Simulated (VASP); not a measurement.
These are r2SCAN meta-GGA, VASP's PBE PAW potentials (set 64) (plane waves; VASP) values and carry that method's errors.

Gaps are without spin-orbit coupling.

**Question.** Order these relaxed crystals by band gap, smallest first: SiO2, P4_2/mnm (136); B6P, R-3m (166); Fe2O3, R-3c (167); CdBr2, P6_3mc (186).

**Answer.** Fe2O3, R-3c (167) (1.50 eV), B6P, R-3m (166) (2.69 eV), CdBr2, P6_3mc (186) (3.48 eV), SiO2, P4_2/mnm (136) (6.48 eV)
